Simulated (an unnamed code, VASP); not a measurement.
## Cross-check of W (W strained to the junction's net) between VASP and the unnamed code

Aim: how closely do two programs agree when they are given the same cell, functional and k mesh? The structure shown is the end of the unnamed-code relaxation below.

Calculated with the unnamed code; plane waves, with VASP 6.6.1 beside it; PBE.

## Step 1: Starting point

The structure is cubic, space group Im-3m (No. 229). The conventional cell has a = 3.183 Å, b = 3.183 Å, c = 3.183 Å, α = 90.00°, β = 90.00°, γ = 90.00°. Nearest to W lie 8 W at 2.76 Å. That group holds within 0.01 Å; judged at 0.001 Å it is I4/mmm (No. 139).

## Step 2: unnamed code: relaxation, PBE

The unnamed code runs on its default PAW (the set named soft_2) files.

This run makes the geometry at which the two programs are then compared.

input.yaml

```yaml
crystal:
  lattice:
    - [3.182, 0.0, 0.0]
    - [0.0, 3.182, 0.0]
    - [0.0, 0.0, 3.1616]
  atoms:
    - { symbol: W, position: [0.0, 0.0, 0.0] }
    - { symbol: W, position: [0.5, 0.5, 0.5] }
kpoints:
  mp_grid: { grid: [10, 10, 10] }
scf:
  occupations: { method: fermi_dirac, width: 0.1 }
  max_iter: 150
hamiltonian:
  xc: pbe
relax:
  f_tol: 0.01
  max_steps: 40
  cell: { fix: [a, b, angles] }
```

Launch:

```bash
$ dft run input.yaml --threads 4 --pin off --max-ram 10240MiB --backend cpu --events-out ev --progress --plain --runs-dir out
```

Numbers of over 12 decimals in the logs are rounded to 6 here.

The program printed:

```text
Engine: dft, aarch64-unknown-linux-gnu
Pseudopotentials: kind: paw
Pseudopotential: W, paw, valence charge 14, recommended cutoff 420 eV (normal), W.paw
Functional definition: PBE
  parameter kappa = 0.804
  parameter beta = 0.066725
  exchange = pbe_x(kappa = kappa, mu = beta*pi^2/3)
  correlation = pbe_c(beta = beta)
Crystal: 2 atoms, lattice volume = 32.012 Å³
Basis set: ecut = 420 eV, 619 PW (Γ), exchange–correlation on 48×48×48 points (8 copies of the dense FFT grid, shifted against one another)
Bands: 18, of which v1, the nominal top of the filled ones, is band 14 counted from 1 (13 counted from 0)
Symmetry: 32 space group operations
Space group: I4/mmm (ITA 139), of the structure as read, at distance tolerance 3.2e-5 Å
k-points: 126 of 1000
Non-local potential: W, projectors of the file, l = 0: 3, l = 1: 2, l = 2: 2, l = 3: 1
PAW form: soft (Blöchl's): semilocal exchange-correlation on the pseudo side does not see the compensation charge
PAW one-centre angular grid: W, 590 points (default); XC on 64 Gauss nodes
Initial density: superposition of atomic densities (neutral atoms: chi_scale 0, normalization atom), corrected by the library's trained network
Initial wavefunctions: pseudopotential atomic-orbital guess
Functional: x = pbe(κ = 0.804, μ = 0.219515), c = pbe(β = 0.066725)
SCF iter   1: F=—  HF=-20769.660486 eV  |F-HF|=—  |Δ(HF+E_count)|=         —  Δρ=1.66e-3  dr2=3.12e-4  ethr=1.77e-3  ⟨swp⟩=5.0  Hψ=9364  notcnv=0
preconditioner: auto → none  [metal: Δε(μ)=0.111 eV  Ē_g=5.579 eV  σ=0.100 eV  W_gap=0.26  n_scr=6 (ndim 8)  ℏωp=22.7 eV  f_vac=0.000  D(μ)=0.81/eV (n_scr^D=6)  sad-step TF]
SCF iter   2: F=—  HF=-20769.661314 eV  |F-HF|=—  |Δ(HF+E_count)|=   8.28e-4  Δρ=1.02e-3  dr2=1.29e-4  ethr=1.11e-6  ⟨swp⟩=2.4  Hψ=5044  notcnv=0
SCF iter   3: F=—  HF=-20769.661373 eV  |F-HF|=—  |Δ(HF+E_count)|=   5.95e-5  Δρ=2.68e-4  dr2=1.22e-5  ethr=4.62e-7  ⟨swp⟩=2.0  Hψ=3847  notcnv=0
SCF iter   4: F=—  HF=-20769.661363 eV  |F-HF|=—  |Δ(HF+E_count)|=   1.04e-5  Δρ=1.06e-4  dr2=1.52e-6  ethr=4.37e-8  ⟨swp⟩=3.0  Hψ=4122  notcnv=0
iter 5 did not close the SCF: its close was put off for the readings that it lacked (scf_convergence_deferred on its scf_iter line)
SCF iter   5: F=-20769.661362 eV  HF=-20769.661362 eV  |F-HF|=2.62e-10  |Δ(HF+E_count)|=   4.27e-7  Δρ=4.57e-6  dr2=3.28e-9  ethr=5.43e-9  ⟨swp⟩=2.1  Hψ=3802  notcnv=0
SCF iter   6: F=-20769.661362 eV  HF=-20769.661362 eV  |F-HF|=3.20e-10  |Δ(HF+E_count)|=  7.28e-10  Δρ=1.88e-6  dr2=4.49e-10  ethr=1.17e-11  ⟨swp⟩=1.5  Hψ=6881  notcnv=0
SCF 1 converged in 6 iterations: F = -20769.661362 eV  dr2 = 4.49e-10
  greatest PAW one-centre occupation: 1.000 electrons in one spin orbital (limit 2), on the W atom at site 1 (counted from 0), in its partial waves of l = 0
relax step   1: F+E_penalty+E_count = -20769.66136239 eV  Δ(F+E_penalty+E_count) = +0.000e0 eV  max|allowed force component| = 1.011e-29 eV/Å  Δτ_max = 0.0000 Å  P = +2.539 GPa  Ω = 32.012 Å³  fix = [a, b, alpha, beta, gamma]  reactions: a +1.792, b +1.792 GPa  (6 SCF iters, dr2 threshold 1.00e-7 eV, accepted)
[...]
relax step   2: F+E_penalty+E_count = -20769.63609673 eV  Δ(F+E_penalty+E_count) = +2.527e-2 eV  max|allowed force component| = 4.782e-30 eV/Å  Δτ_max = 0.0000 Å  P = -6.410 GPa  Ω = 33.008 Å³  energy of the carried Pulay correction = -4.599e-4 eV  fix = [a, b, alpha, beta, gamma]  (6 SCF iters, dr2 threshold 2.00e-7 eV, rejected (line search))
[...]
relax step   3: F+E_penalty+E_count = -20769.66419611 eV  Δ(F+E_penalty+E_count) = -2.834e-3 eV  max|allowed force component| = 7.889e-30 eV/Å  Δτ_max = 0.0000 Å  P = +0.024 GPa  Ω = 32.272 Å³  energy of the carried Pulay correction = -1.216e-4 eV  fix = [a, b, alpha, beta, gamma]  reactions: a +0.213, b +0.213 GPa  (6 SCF iters, accepted)
[...]
relax step   4: F+E_penalty+E_count = -20769.66423001 eV  Δ(F+E_penalty+E_count) = -3.389e-5 eV  max|allowed force component| = 4.881e-30 eV/Å  Δτ_max = 0.0000 Å  P = +0.223 GPa  Ω = 32.251 Å³  energy of the carried Pulay correction = -1.118e-4 eV  fix = [a, b, alpha, beta, gamma]  reactions: a +0.339, b +0.339 GPa  (6 SCF iters, dr2 threshold 2.00e-7 eV, accepted)
[...]
relax step   5: F+E_penalty+E_count = -20769.66435135 eV  Δ(F+E_penalty+E_count) = -1.213e-4 eV  max|allowed force component| = 8.530e-30 eV/Å  Δτ_max = 0.0000 Å  P = +0.222 GPa  Ω = 32.251 Å³  fix = [a, b, alpha, beta, gamma]  reactions: a +0.337, b +0.337 GPa  stress off target by 8.72e-3 GPa on what of the cell is left free  SCF on the basis re-selected at this cell (its energy is not comparable with the rows above)  (8 SCF iters)
basis re-selected at this cell: Δ(F+E_penalty+E_count) = -1.213e-4 eV, ΔP = -0.001 GPa vs the last step (what re-selecting the basis moved, of the pressure what is left beyond the Pulay correction that the steps carried, after the strain that the cell walked since its last selection, with what the two solves' SCF thresholds leave and, on support functions, any second-order correction that the steps lacked; it is no m [...]
SCF converged after 8 iterations
Free energy (F): -20769.664351 eV
Harris-Foulkes:  -20769.664351 eV  (|F-HF|=1.46e-11)
Internal energy: -20769.636643 eV  (E = F + TS)
E sigma→0 (E₀):  -20769.650497 eV
Entropy (-TS):   -0.027708 eV (-13.854 meV/atom)
Fermi energy:    22.172906 eV
--- Per-component energies (eV) ---
  E_band       = -174.622164
  E_kinetic    = 899.037863
  E_local      = -1220.744729  (includes V_loc(G=0)·N_el)
  E_nonlocal   = 0.500178
  E_hartree    = 436.808623
  E_xc         = -533.682559
  E_vxc        = -477.313776  (∫ρ·V_xc dr)
  E_paw        = -17124.769654  (= ΣΔE_a)
  E_vpaw       = -249.718819  (= ΣTr[D̂ρ^β])
  E_aug_tail   = -0.000126  (compensation charges beyond the density's cutoff)
  E_ewald      = -3226.786239
  E_smearing   = -0.027708  (= −TS)
  E_closure    = 0.000000  (closes the sum)
  Σ components = -20769.664351   (vs F -20769.664351, Δ=0.00e0)
--- Forces (eV/Å), atoms counted from 1 ---
  atom   1  W      0.00000000     0.00000000    -0.00000000
  atom   2  W      0.00000000    -0.00000000    -0.00000000
  max |Σ_I F_I| component: 4.60e-29 eV/Å
--- Stress (GPa, compression-positive) ---
        0.337405       0.000000       0.000000
       -0.000000       0.337405       0.000000
        0.000000       0.000000      -0.008725
  P = ⅓ Tr σ = 0.2220 GPa (2.220 kbar)
--- Relaxed structure (4 steps of the walk, 3 accepted, 1 SCFs on fresh bases) ---
  F+E_penalty+E_count = -20769.66435135 eV   max|allowed force component| = 8.530e-30 eV/Å   (the final SCF, on the basis selected at the relaxed cell)
  cell:  # Å, volume = 32.2510 Å³
    - [3.182, 0.0, 0.0]
    - [0.0, 3.182, 0.0]
    - [0.0, 0.0, 3.185242]
  atoms:
    - { symbol: W, position: [0.0, 0.0, 0.0] }
    - { symbol: W, position: [0.5, 0.5, 0.500000] }
```

It took 7.7 s on 4 threads of Arm Neoverse N1, shared host; peak memory 0.36 GiB.

In the SCF lines HF is the Harris–Foulkes energy and dr2 the Hartree energy of the density residual, in eV; the loop may stop once dr2 is under the threshold and the program's other checks hold. Hψ counts applications of the Hamiltonian.

## Step 3: VASP: single point, PBE

The same cell, functional, mesh and smearing now go to VASP, with its own data sets.

Lines of VASP's logs that name or quote its potential files are left out.

INCAR

```
SYSTEM = W
PREC = Accurate
ENCUT = 600
EDIFF = 1E-06
NELM = 120
ISMEAR = -1
SIGMA = 0.1
LREAL = .FALSE.
ALGO = Normal
GGA = PE
NBANDS = 12
LASPH = .TRUE.
LORBIT = 11
LWAVE = .FALSE.
LCHARG = .FALSE.
ISIF = 2
GGA_COMPAT = .FALSE.
```

POSCAR

```
W
1.0
    3.1820000000      0.0000000000      0.0000000000
    0.0000000000      3.1820000000      0.0000000000
    0.0000000000      0.0000000000      3.1852417303
W
2
Direct
    0.0000000000      0.0000000000      0.0000000000
    0.5000000000      0.5000000000      0.5000000000
```

KPOINTS

```
Automatic mesh
0
Gamma
10 10 10
0 0 0
```

PAW data sets: W (PBE family, release 64).

Launch:

```bash
$ mpirun -np 1 vasp_std
```

The program printed:

```text
[banner, memory and clock lines left out]
running    1 mpi-ranks, on    1 nodes
 distrk:  each k-point on    1 cores,    1 groups
 distr:  one band on    1 cores,    1 groups

 POSCAR found type information on POSCAR W
 POSCAR found :  1 types and       2 ions
 LDA part: xc-table for (Slater+PW92), standard interpolation
 POSCAR, INCAR and KPOINTS ok, starting setup
 FFT: planning ... GRIDC
 FFT: planning ... GRID_SOFT
 FFT: planning ... GRID
 WAVECAR not read
 entering main loop
       N       E                     dE             d eps       ncg     rms          rms(c)
DAV:   1     0.396156919569E+02    0.39616E+02   -0.59243E+03  3024   0.993E+02
DAV:   2    -0.240917941462E+02   -0.63707E+02   -0.58658E+02  3560   0.241E+02
DAV:   3    -0.273875478699E+02   -0.32958E+01   -0.31590E+01  3884   0.446E+01
DAV:   4    -0.274359616004E+02   -0.48414E-01   -0.48300E-01  3288   0.525E+00
DAV:   5    -0.274363002010E+02   -0.33860E-03   -0.33858E-03  3672   0.432E-01    0.279E+01
DAV:   6    -0.264488549499E+02    0.98745E+00   -0.72142E-01  3276   0.600E+00    0.138E+01
DAV:   7    -0.260622813592E+02    0.38657E+00   -0.83585E-01  3540   0.642E+00    0.569E-01
DAV:   8    -0.260591998741E+02    0.30815E-02   -0.61044E-03  3168   0.556E-01    0.181E-01
DAV:   9    -0.260589339190E+02    0.26596E-03   -0.41982E-04  3672   0.132E-01    0.224E-02
DAV:  10    -0.260589394914E+02   -0.55723E-05   -0.81536E-06  3424   0.305E-02    0.184E-02
DAV:  11    -0.260589368693E+02    0.26221E-05   -0.13891E-06  1872   0.787E-03    0.762E-04
DAV:  12    -0.260589369931E+02   -0.12380E-06   -0.10188E-07  1616   0.292E-03
   1 F= -.26058937E+02 E0= -.26045207E+02  d E =-.274590E-01
```

Hardware: 1 MPI rank of Intel Xeon Platinum 8375C at 2.90GHz (Ice Lake), shared host.

OUTCAR, selected parts (step 3):

```text
ion  position               nearest neighbor table
   1  0.000  0.000  0.000-   2 2.76   2 2.76   2 2.76   2 2.76   2 2.76   2 2.76   2 2.76   2 2.76

  LATTYP: Found a simple tetragonal cell.
 ALAT       =     3.1820000000
 C/A-ratio  =     1.0010187713

 Subroutine GETGRP returns: Found 16 space group operations
 (whereof 16 operations were pure point group operations)

The static configuration has the point symmetry D_4h.

 Found    126 irreducible k-points:

   k-points           NKPTS =    126   k-points in BZ     NKDIM =    126   number of bands    NBANDS=     12

   dimension x,y,z NGX =    28 NGY =   28 NGZ =   28
   dimension x,y,z NGXF=    56 NGYF=   56 NGZF=   56

   ENCUT  =  600.0 eV  44.10 Ry    6.64 a.u.   6.36  6.36  6.36*2*pi/ulx,y,z

   NELECT =      12.0000    total number of electrons

 k-points in reciprocal lattice and weights: Automatic mesh
   0.00000000  0.00000000  0.00000000       0.001
   0.10000000  0.00000000  0.00000000       0.004
   0.20000000  0.00000000  0.00000000       0.004
   0.30000000  0.00000000  0.00000000       0.004
   0.40000000  0.00000000  0.00000000       0.004
   0.50000000  0.00000000  0.00000000       0.002
   0.10000000  0.10000000  0.00000000       0.004
   0.20000000  0.10000000  0.00000000       0.008
   0.30000000  0.10000000  0.00000000       0.008
[...]
0.50000000  0.40000000  0.50000000       0.004
   0.50000000  0.50000000  0.50000000       0.001

 average (electrostatic) potential at core
       1 -38.1546       2 -38.1546

 E-fermi :   7.6137

 k-point     1 :       0.0000    0.0000    0.0000
  band No.  band energies     occupation
    ...
      2       1.9438      2.00000
      3       1.9466      2.00000
      4       6.4012      1.99999
      5       6.4012      1.99999
      6       6.4144      1.99999
      7       9.8040      0.00000
      8       9.8216      0.00000
      9      12.6126      0.00000
     10      12.6169      0.00000
     11      12.6169      0.00000
    ...

 k-point     2 :       0.1000    0.0000    0.0000
  band No.  band energies     occupation
    ...
      2       2.0692      2.00000
      3       2.1296      2.00000
      4       6.3788      1.99999
      5       6.3918      1.99999
      6       6.5115      1.99997
      7       9.4653      0.00000
      8       9.9324      0.00000
      9      11.6841      0.00000
     10      11.6861      0.00000
     11      12.3893      0.00000
    ...

 k-point     3 :       0.2000    0.0000    0.0000
  band No.  band energies     occupation
    ...
      2       2.4410      2.00000
      3       2.6033      2.00000
      4       6.3491      1.99999
      5       6.3617      1.99999
      6       6.8388      1.99914
      7       8.5537      0.00017
      8      10.2106      0.00000
      9      10.2166      0.00000
     10      10.2701      0.00000
     11      11.7681      0.00000
    ...

  Total       -0.6226890     -0.6226890     -0.6927701      0.0000000      0.0000000      0.0000000
  in kB      -30.9342088    -30.9342088    -34.4157283      0.0000000      0.0000000      0.0000000
  external PRESSURE =     -32.0947153 kB  Pullay stress =       0.0000000 kB

  energy-cutoff  :      600.00
  volume of cell :       32.25
      direct lattice vectors                 reciprocal lattice vectors
     3.182000000  0.000000000  0.000000000     0.314267756  0.000000000  0.000000000
     0.000000000  3.182000000  0.000000000     0.000000000  0.314267756  0.000000000
     0.000000000  0.000000000  3.185241730     0.000000000  0.000000000  0.313947915

 POSITION                                       TOTAL-FORCE (eV/Angst)
 -----------------------------------------------------------------------------------
      0.00000      0.00000      0.00000        -0.000000     -0.000000     -0.000000
      1.59100      1.59100      1.59262         0.000000      0.000000      0.000000
 -----------------------------------------------------------------------------------
    total drift:                               -0.000000      0.000000      0.000000

  FREE ENERGIE OF THE ION-ELECTRON SYSTEM (eV)
  ---------------------------------------------------
  free  energy   TOTEN  =       -26.0589369931 eV

  energy  without entropy=      -26.0314779856  energy(sigma->0) =      -26.04520749

 total charge
# of ion       s       p       d       tot
------------------------------------------
    1        0.669   0.709   4.114   5.491
    2        0.669   0.709   4.114   5.491
--------------------------------------------------
tot          1.338   1.418   8.227  10.983

[... 3 further parts left out ...]
```

The data set W keeps the semicore shell frozen, which is cheaper and a little less accurate.

## Step 4: Side by side

Known differences besides the potentials themselves: the data sets hold 28 valence electrons in the unnamed code (on its default PAW (the set named soft_2) files) and 12 in VASP; the cutoff is 420 eV in the unnamed code and 600 eV in VASP; the unnamed code's pressure holds a Pulay correction, VASP's none. Total energies have different zeros and are not compared.

The two programs side by side:

```csv
quantity,unnamed code,VASP,difference
pressure (GPa),0.22,-3.21,+3.43
```

## Step 5: Outcome

| Quantity | Value |
| --- | --- |
| difference in pressure (single point, PBE) | 3.4 GPa |

In words: The difference in pressure is 3.4 GPa (single point, PBE), beyond the 1 GPa picked in this series as the mark of a large difference. The data sets hold unlike numbers of valence electrons (28 in the unnamed code and 12 in VASP), so part of the differences may come from the potentials. What causes the difference of the single point, PBE pair stays open here. Such differences can come from data sets, numerical settings and the points named under the comparisons, not from the functional's error against experiment.

[Lines on the potential files, build, host, timing and source positions are cut from VASP's logs without a mark.]

[Logs are printed without paths, hosts, clocks, repeated set-up lines and the standing remarks that a program may print on its own settings, such as how far it seeks lower states.]

[Hosts, paths, dates, database ids (printed as entryN), source tags and the programs' standing remarks are cut or masked in the printed files.]

[VASP runs that did not converge can be left out without a line of their own.]
